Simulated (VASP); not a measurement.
Computed with PBE GGA, VASP's PBE PAW potentials (set 64) (plane waves; VASP).

VASP ran on this input.

### KPOINTS
```
Automatic mesh
0
Gamma
6 6 4
0 0 0
```

POSCAR:
```
SnSe2
1
    1.9072726928    -3.3538004329     0.0000000000
    1.9072726928     3.3538004329     0.0000000000
    0.0000000000     0.0000000000     6.8955207707
Sn Se
1 2
Direct
  0.0000000000   0.0000000000   1.0000000000
  0.3333330000   0.6666670000   0.2313193975
  0.6666670000   0.3333330000   0.7686806025
```

INCAR:
```
ALGO=Normal
EDIFF=1E-7
ENCUT=480
GGA=PE
ISIF=2
ISMEAR=0
LASPH=.True.
LCHARG=.False.
LMAXMIX=4
LREAL=.False.
LWAVE=.False.
NELM=100
PREC=Accurate
SIGMA=0.05
SYSTEM=SnSe2
```

POTCAR, in this order: Sn_d Se (PBE.64 set). Program: vasp_std.

The resulting files:

### OUTCAR
```
 ion  position               nearest neighbor table
   1  0.000  0.000  0.000-   3 2.73   2 2.73   3 2.73   2 2.73   2 2.75   3 2.75
   2  0.333  0.667  0.231-   1 2.73   1 2.73   1 2.75
   3  0.667  0.333  0.769-   1 2.73   1 2.73   1 2.75
  LATTYP: Found a base centered orthorhombic cell.
 ALAT       =     3.8145453856
 B/A-ratio  =     1.7584273322
 C/A-ratio  =     1.8076913691
 Subroutine PRICEL returns:
 Original cell was already a primitive cell.
 Subroutine GETGRP returns: Found  4 space group operations
The static configuration has the point symmetry C_2h.
The dynamic configuration has the point symmetry C_2h.
 Subroutine INISYM returns: Found  4 space group operations
 Subroutine IBZKPT returns following result:
 Found     47 irreducible k-points:

 Following reciprocal coordinates:
            Coordinates               Weight
  0.000000  0.000000  0.000000      1.000000
  0.166667  0.000000  0.000000      4.000000
  0.333333  0.000000  0.000000      4.000000
  0.500000  0.000000  0.000000      2.000000
  0.166667  0.166667  0.000000      2.000000
  0.333333  0.166667  0.000000      4.000000
...
```

**OSZICAR**
```
       N       E                     dE             d eps       ncg     rms          rms(c)
DAV:   1     0.188621366548E+03    0.18862E+03   -0.11954E+04  1599   0.159E+03
DAV:   2     0.798109220032E+01   -0.18064E+03   -0.17737E+03  1748   0.360E+02
DAV:   3    -0.115579935756E+02   -0.19539E+02   -0.19068E+02  2099   0.117E+02
DAV:   4    -0.121156067569E+02   -0.55761E+00   -0.55727E+00  1920   0.212E+01
DAV:   5    -0.121284266472E+02   -0.12820E-01   -0.12818E-01  2581   0.331E+00    0.477E+00
DAV:   6    -0.118723419835E+02    0.25608E+00   -0.63875E-01  2370   0.871E+00    0.309E+00
DAV:   7    -0.118555950146E+02    0.16747E-01   -0.15909E-01  2037   0.280E+00    0.967E-01
DAV:   8    -0.118554440514E+02    0.15096E-03   -0.13104E-02  2011   0.115E+00    0.266E-01
DAV:   9    -0.118559904316E+02   -0.54638E-03   -0.14611E-03  1881   0.326E-01    0.825E-02
DAV:  10    -0.118560069033E+02   -0.16472E-04   -0.12688E-04  2290   0.900E-02    0.325E-02
DAV:  11    -0.118560432247E+02   -0.36321E-04   -0.60597E-05  1754   0.482E-02    0.996E-03
DAV:  12    -0.118560431434E+02    0.81360E-07   -0.26598E-06  2278   0.133E-02    0.711E-03
DAV:  13    -0.118560442358E+02   -0.10924E-05   -0.28565E-06  1689   0.975E-03    0.165E-03
DAV:  14    -0.118560443461E+02   -0.11034E-06   -0.13281E-07  1842   0.255E-03    0.509E-04
DAV:  15    -0.118560443620E+02   -0.15814E-07   -0.48009E-08  1275   0.157E-03
   1 F= -.11856044E+02 E0= -.11856044E+02  d E =-.188908E-17
```

File OUTCAR:
```
------------------------ aborting loop because EDIFF is reached ----------------------------------------
  FORCE on cell =-STRESS in cart. coord.  units (eV):
  Direction    XX          YY          ZZ          XY          YZ          ZX
  --------------------------------------------------------------------------------------
  Total        0.9286789      0.3490326      0.2939666      0.0000000      0.0305443      0.0000000
  in kB       16.8666597      6.3391279      5.3390187      0.0000000      0.5547453      0.0000000
  external PRESSURE =       9.5149354 kB  Pullay stress =       0.0000000 kB
  volume of cell :       88.22
      direct lattice vectors                 reciprocal lattice vectors
     1.907272693 -3.353800433  0.000000000     0.262154438 -0.149084601  0.000000000
     1.907272693  3.353800433  0.000000000     0.262154438  0.149084601  0.000000000
     0.000000000  0.000000000  6.895520771     0.000000000  0.000000000  0.145021679
 POSITION                                       TOTAL-FORCE (eV/Angst)
 -----------------------------------------------------------------------------------
      0.00000      0.00000      0.00000         0.000000      0.000000      0.000000
      1.90727      1.11794      1.59507         0.000000      0.010091      0.080459
      1.90727     -1.11794      5.30045         0.000000     -0.010091     -0.080459
 -----------------------------------------------------------------------------------
    total drift:                                0.000000     -0.000000      0.000000
  FREE ENERGIE OF THE ION-ELECTRON SYSTEM (eV)
  ---------------------------------------------------
  free  energy   TOTEN  =       -11.8560443620 eV

  energy  without entropy=      -11.8560443620  energy(sigma->0) =      -11.85604436
```
(Selected blocks of OUTCAR.)

Without a dispersion term in the relaxation, distances and binding between the weakly bound layers, chains or molecules are unreliable, and so is what depends on them.

The compound is SnSe2 in the 1T layered structure. This cell was strained or had an atom moved on purpose.
